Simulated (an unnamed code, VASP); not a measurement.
# WO2 in two plane-wave programs

Wanted: the spread between two codes on one cell, functional and k mesh. The cell is taken from a series of runs on this material, whose earlier steps may have relaxed, scaled, displaced or heated it; both programs get it as it stands.

Method: plane waves, with VASP 6.6.1 beside it; LDA, in the unnamed code.

## 1. The structure

The cell holds 3 atoms: 1 W and 2 O. Cell: a = 2.940 Å, b = 2.940 Å, c = 28.308 Å, α = 90.0°, β = 90.0°, γ = 120.0°. Vacuum lies along c.

Coordinates:

```xyz
3
Lattice="2.9402 0.0000 0.0000 -1.4701 2.5463 0.0000 0.0000 0.0000 28.3080" Properties=species:S:1:pos:R:3
W     0.0000    0.0000   10.0000
O     0.0000    1.6975   11.1345
O     1.4701    0.8488    8.8655
```

## 2. VASP: zone-centre phonons, LDA, pair 1

Second derivatives magnify differences that forces hide, and they need a tight electronic threshold.

Lines of VASP's logs that name or quote its potential files are left out.

File INCAR:

```
SYSTEM = WO2
PREC = Accurate
ENCUT = 600
EDIFF = 1E-08
NELM = 120
ISMEAR = 1
SIGMA = 0.2
LREAL = .FALSE.
ALGO = Normal
GGA = PW92
NBANDS = 15
LASPH = .TRUE.
LORBIT = 11
LWAVE = .FALSE.
LCHARG = .FALSE.
ISIF = 2
IBRION = 8
GGA_COMPAT = .FALSE.
NELMDL = -8
KPAR = 2
```

File POSCAR:

```
WO2
1.0
    2.9401941449      0.0000000000      0.0000000000
   -1.4700970725      2.5462828215      0.0000000000
    0.0000000000      0.0000000000     28.3080000000
W O
1 2
Direct
    0.0000000000      0.0000000000      0.3532570298
    0.3333333333      0.6666666667      0.3933355668
    0.6666666667      0.3333333333      0.3131784928
```

File KPOINTS:

```
Automatic mesh
0
Gamma
18 18 1
0 0 0
```

Potentials, in the order of the species: W and O (LDA family, release 64).

Command:

```
$ mpirun -np 2 vasp_std
```

Numbers of over 12 decimals in the logs are rounded to 6 here.

Log:

```text
[banner, memory and clock lines left out]
running    2 mpi-ranks, on    1 nodes
 distrk:  each k-point on    1 cores,    2 groups
 distr:  one band on    1 cores,    1 groups

 POSCAR found type information on POSCAR W O
 POSCAR found :  2 types and       3 ions
|                                                                             |
|               ----> ADVICE to this user running VASP <----                  |
|                                                                             |
|     You enforced a specific xc type in the INCAR file but a different       |
|     [... a line on the potential file left out ...]
|     I HOPE YOU KNOW WHAT YOU ARE DOING!                                     |
|                                                                             |

 LDA part: xc-table for (Slater(with rela. corr.)+PW92), standard interpolation
 POSCAR, INCAR and KPOINTS ok, starting setup
 FFT: planning ... GRIDC
 FFT: planning ... GRID_SOFT
 FFT: planning ... GRID
 WAVECAR not read
 entering main loop
       N       E                     dE             d eps       ncg     rms          rms(c)
DAV:   1     0.177356074023E+03    0.17736E+03   -0.69327E+03  1118   0.983E+02
DAV:   2    -0.109630825150E+02   -0.18832E+03   -0.17405E+03  1986   0.212E+02
DAV:   3    -0.346992121259E+02   -0.23736E+02   -0.23429E+02  1593   0.983E+01
DAV:   4    -0.351160303520E+02   -0.41682E+00   -0.41406E+00  1468   0.154E+01
DAV:   5    -0.351217595489E+02   -0.57292E-02   -0.57116E-02  1509   0.159E+00
DAV:   6    -0.351218736701E+02   -0.11412E-03   -0.11408E-03  1509   0.224E-01
DAV:   7    -0.351218770838E+02   -0.34137E-05   -0.34131E-05  1551   0.315E-02
DAV:   8    -0.351218772132E+02   -0.12942E-06   -0.12941E-06  1516   0.552E-03    0.369E+01
DAV:   9    -0.308600749464E+02    0.42618E+01   -0.18598E+01  1355   0.374E+01    0.122E+01
DAV:  10    -0.305810280997E+02    0.27905E+00   -0.37496E+00  1292   0.184E+01    0.124E+01
DAV:  11    -0.303606181244E+02    0.22041E+00   -0.61782E-01  1566   0.799E+00    0.421E+00
DAV:  12    -0.303425455036E+02    0.18073E-01   -0.61049E-02  1418   0.257E+00    0.820E-01
DAV:  13    -0.303424572800E+02    0.88224E-04   -0.22899E-03  1580   0.374E-01    0.381E-01
DAV:  14    -0.303423174477E+02    0.13983E-03   -0.99630E-04  1558   0.251E-01    0.175E-01
[...]
DAV:  21    -0.303424115281E+02   -0.18892E-05   -0.56836E-08  1578   0.108E-03    0.707E-04
DAV:  22    -0.303424123569E+02   -0.82878E-06   -0.10101E-08  1328   0.417E-04    0.677E-04
DAV:  23    -0.303424134281E+02   -0.10712E-05   -0.34184E-08  1267   0.656E-04    0.465E-04
DAV:  24    -0.303424137539E+02   -0.32585E-06   -0.68478E-09  1277   0.313E-04    0.367E-05
DAV:  25    -0.303424138743E+02   -0.12040E-06   -0.13959E-09  1213   0.154E-04    0.538E-05
DAV:  26    -0.303424139091E+02   -0.34799E-07   -0.23932E-10  1199   0.765E-05    0.927E-06
DAV:  27    -0.303424139583E+02   -0.49209E-07   -0.68337E-10  1073   0.105E-04    0.152E-05
DAV:  28    -0.303424139661E+02   -0.77041E-08   -0.31325E-11  1136   0.476E-05
   1 F= -.30342414E+02 E0= -.30342406E+02  d E =-.239944E-04
 Linear response reoptimize wavefunctions to high precision
DAV:   1    -0.303424139704E+02   -0.43269E-08    0.25937E-11  1136   0.309E-05
DAV:   2    -0.303424139704E+02   -0.12733E-10    0.38637E-11  1213   0.799E-06
 Linear response DOF=           4
 Linear response progress:
  Degree of freedom:   1/  4
       N       E                     dE             d eps       ncg     rms          rms(c)
RMM:   1    -0.109749766671E+00   -0.10975E+00   -0.85527E-02  6123   0.205E+00
RMM:   2    -0.105006896701E+00    0.47429E-02   -0.49002E-03  4259   0.489E-01    0.169E-01
RMM:   3    -0.104603358205E+00    0.40354E-03   -0.27688E-04  4302   0.936E-02    0.979E-02
RMM:   4    -0.104582712944E+00    0.20645E-04   -0.32950E-04  4315   0.111E-01    0.103E-02
RMM:   5    -0.104627900978E+00   -0.45188E-04   -0.39125E-06  4699   0.121E-02    0.340E-03
RMM:   6    -0.104642927588E+00   -0.15027E-04   -0.40857E-07  4696   0.363E-03    0.768E-04
RMM:   7    -0.104642793350E+00    0.13424E-06   -0.61000E-08  4787   0.105E-03    0.232E-04
RMM:   8    -0.104643043747E+00   -0.25040E-06   -0.72374E-08  4892   0.240E-04    0.372E-05
RMM:   9    -0.104642976984E+00    0.66763E-07   -0.45343E-08  5082   0.542E-05    0.128E-05
RMM:  10    -0.104643016338E+00   -0.39354E-07   -0.16711E-08  4777   0.234E-05    0.215E-06
RMM:  11    -0.104643020465E+00   -0.41266E-08    0.20989E-08  5030   0.961E-06    0.766E-07
 first order change of Fermi-energy   0.46542E-02
 force on displaced ion       1 direction 1 : -11.491   0.000   0.000
 Linear response progress:
  Degree of freedom:   2/  4
       N       E                     dE             d eps       ncg     rms          rms(c)
RMM:   1    -0.167086855758E+00   -0.16709E+00   -0.49779E-02  2917   0.244E+00
RMM:   2    -0.157257938867E+00    0.98289E-02   -0.78514E-03  1772   0.683E-01    0.175E-01
RMM:   3    -0.155240614644E+00    0.20173E-02   -0.17953E-03  1868   0.221E-01    0.118E-01
RMM:   4    -0.154591781396E+00    0.64883E-03   -0.16633E-03  1905   0.269E-01    0.574E-02
RMM:   5    -0.154529273729E+00    0.62508E-04   -0.15507E-04  1896   0.563E-02    0.212E-02
RMM:   6    -0.154616774843E+00   -0.87501E-04   -0.15540E-05  1942   0.275E-02    0.408E-03
RMM:   7    -0.154610334210E+00    0.64406E-05   -0.19795E-06  1844   0.735E-03    0.269E-03
RMM:   8    -0.154606805862E+00    0.35283E-05   -0.11874E-05  2023   0.154E-02    0.163E-03
RMM:   9    -0.154608832489E+00   -0.20266E-05   -0.83378E-07  1953   0.340E-03    0.979E-04
RMM:  10    -0.154612311047E+00   -0.34786E-05   -0.14862E-06  2077   0.402E-03    0.475E-04
RMM:  11    -0.154613073556E+00   -0.76251E-06   -0.43090E-07  2055   0.216E-03    0.262E-04
RMM:  12    -0.154613437978E+00   -0.36442E-06   -0.13396E-06  2128   0.179E-03    0.118E-04
RMM:  13    -0.154613467238E+00   -0.29259E-07    0.10618E-06  2087   0.638E-04    0.705E-05
RMM:  14    -0.154613379502E+00    0.87735E-07    0.17830E-06  2086   0.366E-04    0.371E-05
RMM:  15    -0.154613413134E+00   -0.33631E-07    0.15320E-08  2060   0.201E-04    0.147E-05
RMM:  16    -0.154613488110E+00   -0.74976E-07   -0.17906E-08  2037   0.134E-04    0.874E-06
RMM:  17    -0.154613455357E+00    0.32753E-07   -0.54531E-08  2045   0.978E-05    0.303E-06
RMM:  18    -0.154613462997E+00   -0.76405E-08   -0.20379E-08  2008   0.364E-05    0.102E-06
 first order change of Fermi-energy  -0.60156E-02
 force on displaced ion       1 direction 3 :  -0.000   0.000 -30.529
 Linear response progress:
  Degree of freedom:   3/  4
       N       E                     dE             d eps       ncg     rms          rms(c)
RMM:   1    -0.350829487768E+00   -0.35083E+00    0.31409E-01 10301   0.434E+00
RMM:   2    -0.346258027046E+00    0.45715E-02   -0.71588E-03  7519   0.669E-01    0.272E-01
RMM:   3    -0.347366388862E+00   -0.11084E-02   -0.48315E-04  7214   0.147E-01    0.155E-01
RMM:   4    -0.348962127788E+00   -0.15957E-02   -0.32244E-04  6902   0.128E-01    0.166E-02
RMM:   5    -0.348845256638E+00    0.11687E-03   -0.15331E-05  8294   0.265E-02    0.394E-03
RMM:   6    -0.348794186496E+00    0.51070E-04   -0.90379E-07  7723   0.619E-03    0.144E-03
RMM:   7    -0.348790037465E+00    0.41490E-05   -0.92960E-08  8935   0.178E-03    0.936E-04
RMM:   8    -0.348789524052E+00    0.51341E-06    0.61986E-08  8776   0.697E-04    0.258E-04
RMM:   9    -0.348789717438E+00   -0.19339E-06    0.93529E-08  8909   0.151E-04    0.371E-05
RMM:  10    -0.348789753402E+00   -0.35964E-07   -0.43715E-08  8879   0.482E-05    0.176E-05
RMM:  11    -0.348789758513E+00   -0.51107E-08   -0.24537E-08  9348   0.226E-05    0.254E-06
 first order change of Fermi-energy   0.20901E-04
 force on displaced ion       2 direction 1 :  -7.557  -0.045   0.026
 Linear response progress:
  Degree of freedom:   4/  4
       N       E                     dE             d eps       ncg     rms          rms(c)
RMM:   1    -0.408211346914E+00   -0.40821E+00    0.25656E-01  2204   0.428E+00
RMM:   2    -0.397094204159E+00    0.11117E-01   -0.66672E-03  1684   0.702E-01    0.568E-01
RMM:   3    -0.397400250285E+00   -0.30605E-03   -0.16388E-03  1881   0.272E-01    0.325E-01
RMM:   4    -0.398471659783E+00   -0.10714E-02   -0.76906E-04  1718   0.180E-01    0.119E-01
RMM:   5    -0.398543885760E+00   -0.72226E-04   -0.25382E-04  1895   0.106E-01    0.294E-02
RMM:   6    -0.398171075098E+00    0.37281E-03   -0.64030E-05  1876   0.560E-02    0.637E-03
RMM:   7    -0.398147452195E+00    0.23623E-04   -0.22104E-06  1930   0.916E-03    0.212E-03
RMM:   8    -0.398123926053E+00    0.23526E-04   -0.63470E-07  1843   0.352E-03    0.118E-03
RMM:   9    -0.398082579668E+00    0.41346E-04   -0.16622E-06  1959   0.524E-03    0.696E-04
RMM:  10    -0.398059562881E+00    0.23017E-04   -0.12041E-06  2062   0.400E-03    0.348E-04
RMM:  11    -0.398055157962E+00    0.44049E-05   -0.17968E-07  2020   0.139E-03    0.234E-04
RMM:  12    -0.398051358524E+00    0.37994E-05   -0.76962E-08  2082   0.888E-04    0.906E-05
RMM:  13    -0.398048940851E+00    0.24177E-05   -0.18808E-07  2130   0.683E-04    0.436E-05
RMM:  14    -0.398048196687E+00    0.74416E-06    0.62033E-09  2072   0.234E-04    0.245E-05
RMM:  15    -0.398047545094E+00    0.65159E-06    0.67340E-09  2089   0.205E-04    0.128E-05
RMM:  16    -0.398047305644E+00    0.23945E-06   -0.13883E-07  2051   0.128E-04    0.658E-06
RMM:  17    -0.398047220175E+00    0.85469E-07   -0.60244E-08  2042   0.681E-05    0.464E-06
RMM:  18    -0.398047171918E+00    0.48257E-07   -0.31532E-08  2067   0.567E-05    0.143E-06
RMM:  19    -0.398047155704E+00    0.16214E-07   -0.31997E-08  2005   0.287E-05    0.132E-06
RMM:  20    -0.398047141691E+00    0.14013E-07   -0.58807E-09  1965   0.187E-05    0.762E-07
RMM:  21    -0.398047131245E+00    0.10446E-07   -0.13610E-08  1964   0.156E-05    0.288E-07
RMM:  22    -0.398047129899E+00    0.13465E-08   -0.70858E-09  1968   0.106E-05    0.145E-07
 first order change of Fermi-energy  -0.26753E+01
 force on displaced ion       2 direction 3 :  -0.000  -0.000 -18.646
 Linear response finished
```

OUTCAR, selected parts (step 2):

```text
ion  position               nearest neighbor table
   1  0.000  0.000  0.353-   2 2.04   3 2.04   2 2.04   3 2.04   3 2.04   2 2.04
   2  0.333  0.667  0.393-   1 2.04   1 2.04   1 2.04
   3  0.667  0.333  0.313-   1 2.04   1 2.04   1 2.04

  LATTYP: Found a hexagonal cell.
 ALAT       =     2.9401941449
 C/A-ratio  =     9.6279356413

 Subroutine GETGRP returns: Found 12 space group operations
 (whereof  6 operations were pure point group operations)

The static configuration has the point symmetry C_3v.
 The point group associated with its full space group is D_3d.

 Found     37 irreducible k-points:

   k-points           NKPTS =     37   k-points in BZ     NKDIM =     37   number of bands    NBANDS=     15

   dimension x,y,z NGX =    24 NGY =   24 NGZ =  240
   dimension x,y,z NGXF=    48 NGYF=   48 NGZF=  480

   ENCUT  =  600.0 eV  44.10 Ry    6.64 a.u.   5.87  5.87 56.54*2*pi/ulx,y,z

   NELECT =      18.0000    total number of electrons

 k-points in reciprocal lattice and weights: Automatic mesh
   0.00000000  0.00000000  0.00000000       0.003
   0.05555556  0.00000000  0.00000000       0.019
   0.11111111  0.00000000  0.00000000       0.019
   0.16666667  0.00000000  0.00000000       0.019
   0.22222222  0.00000000  0.00000000       0.019
   0.27777778  0.00000000  0.00000000       0.019
   0.33333333  0.00000000  0.00000000       0.019
   0.38888889  0.00000000  0.00000000       0.019
   0.44444444  0.00000000  0.00000000       0.019
[...]
0.33333333  0.27777778  0.00000000       0.037
   0.33333333  0.33333333  0.00000000       0.006

 average (electrostatic) potential at core
       1 -51.9905       2 -82.0386       3 -82.0386

  Total       -2.4565427     -2.4565427      0.1417703      0.0000000      0.0000000      0.0000000
  in kB      -18.5713321    -18.5713321      1.0717756      0.0000000      0.0000000      0.0000000
  external PRESSURE =     -12.0236295 kB  Pullay stress =       0.0000000 kB

  energy-cutoff  :      600.00
  volume of cell :      211.93
      direct lattice vectors                 reciprocal lattice vectors
     2.940194145  0.000000000  0.000000000     0.340113595  0.196364676  0.000000000
    -1.470097072  2.546282822  0.000000000     0.000000000  0.392729351  0.000000000
     0.000000000  0.000000000 28.308000000     0.000000000  0.000000000  0.035325703

 POSITION                                       TOTAL-FORCE (eV/Angst)
 -----------------------------------------------------------------------------------
      0.00000      0.00000     10.00000         0.000000      0.000000      0.000000
     -0.00000      1.69752     11.13454         0.000000      0.000000      0.100965
      1.47010      0.84876      8.86546        -0.000000     -0.000000     -0.100965
 -----------------------------------------------------------------------------------
    total drift:                                0.000000     -0.000000      0.000024

 Eigenvectors and eigenvalues of the dynamical matrix
 ----------------------------------------------------

   1 f  =   18.344732 THz   115.263352 2PiTHz  611.914403 cm-1    75.867683 meV
             X         Y         Z           dx          dy          dz
      0.000000  0.000000 10.000000    -0.000000    0.000000   -0.000000
     -0.000000  1.697522 11.134543    -0.000000    0.000000   -0.707107
      1.470097  0.848761  8.865457     0.000000   -0.000000    0.707107

   2 f  =   16.543533 THz   103.946085 2PiTHz  551.832867 cm-1    68.418525 meV
             X         Y         Z           dx          dy          dz
      0.000000  0.000000 10.000000     0.000000   -0.000000   -0.385076
     -0.000000  1.697522 11.134543     0.000000   -0.000000    0.652578
      1.470097  0.848761  8.865457    -0.000000    0.000000    0.652578

   3 f  =   12.031319 THz    75.595004 2PiTHz  401.321587 cm-1    49.757513 meV
             X         Y         Z           dx          dy          dz
      0.000000  0.000000 10.000000    -0.000000   -0.000000    0.000000
     -0.000000  1.697522 11.134543    -0.640344    0.299932   -0.000000
      1.470097  0.848761  8.865457     0.640344   -0.299932    0.000000

   4 f  =   12.031319 THz    75.595004 2PiTHz  401.321587 cm-1    49.757513 meV
             X         Y         Z           dx          dy          dz
      0.000000  0.000000 10.000000    -0.000000    0.000000    0.000000
     -0.000000  1.697522 11.134543    -0.299932   -0.640344    0.000000
      1.470097  0.848761  8.865457     0.299932    0.640344    0.000000

   5 f  =   10.069232 THz    63.266852 2PiTHz  335.873436 cm-1    41.642980 meV
             X         Y         Z           dx          dy          dz
      0.000000  0.000000 10.000000    -0.351518    0.164648   -0.000000
     -0.000000  1.697522 11.134543     0.590135   -0.276413    0.000000
      1.470097  0.848761  8.865457     0.590135   -0.276413    0.000000

   6 f  =   10.069232 THz    63.266852 2PiTHz  335.873436 cm-1    41.642980 meV
             X         Y         Z           dx          dy          dz
      0.000000  0.000000 10.000000     0.164648    0.351518   -0.000000
     -0.000000  1.697522 11.134543    -0.276413   -0.590135   -0.000000
      1.470097  0.848761  8.865457    -0.276413   -0.590135    0.000000

   7 f/i=    0.000750 THz     0.004711 2PiTHz    0.025012 cm-1     0.003101 meV
             X         Y         Z           dx          dy          dz
      0.000000  0.000000 10.000000     0.000000    0.000000   -0.922885
     -0.000000  1.697522 11.134543    -0.000000    0.000000   -0.272290
      1.470097  0.848761  8.865457     0.000000    0.000000   -0.272290

   8 f/i=    0.034208 THz     0.214937 2PiTHz    1.141067 cm-1     0.141474 meV
             X         Y         Z           dx          dy          dz
      0.000000  0.000000 10.000000    -0.057310    0.919805    0.000000
     -0.000000  1.697522 11.134543    -0.017069    0.273944   -0.000000
      1.470097  0.848761  8.865457    -0.017069    0.273944    0.000000

   9 f/i=    0.034208 THz     0.214937 2PiTHz    1.141067 cm-1     0.141474 meV
             X         Y         Z           dx          dy          dz
      0.000000  0.000000 10.000000     0.919805    0.057310   -0.000000
     -0.000000  1.697522 11.134543     0.273944    0.017069    0.000000
      1.470097  0.848761  8.865457     0.273944    0.017069    0.000000

 ELASTIC MODULI CONTR FROM IONIC RELAXATION (kBar)
 Direction    XX          YY          ZZ          XY          YZ          ZX
 --------------------------------------------------------------------------------
 XX        -430.7254    -78.2902   -328.3871      0.0000    166.9143     -0.0000
 YY         -78.2902   -430.7254   -328.3871      0.0000   -166.9143      0.0000
 ZZ        -328.3871   -328.3871   -423.7123      0.0000     -0.0000     -0.0000
 XY           0.0000      0.0000      0.0000   -176.2176      0.0000    192.7959
 YZ         166.9143   -166.9143     -0.0000      0.0000   -158.1022      0.0000
 ZX          -0.0000      0.0000     -0.0000    192.7959      0.0000   -210.9338
 --------------------------------------------------------------------------------
```

[end of part 1 of 2]

[Lines on the potential files, build, host, timing and source positions are cut from VASP's logs without a mark.]

[Logs are printed without paths, hosts, clocks, repeated set-up lines and the standing remarks that a program may print on its own settings, such as how far it seeks lower states.]

[Hosts, paths, dates, database ids (printed as entryN), source tags and the programs' standing remarks are cut or masked in the printed files.]

[VASP runs that did not converge can be left out without a line of their own.]
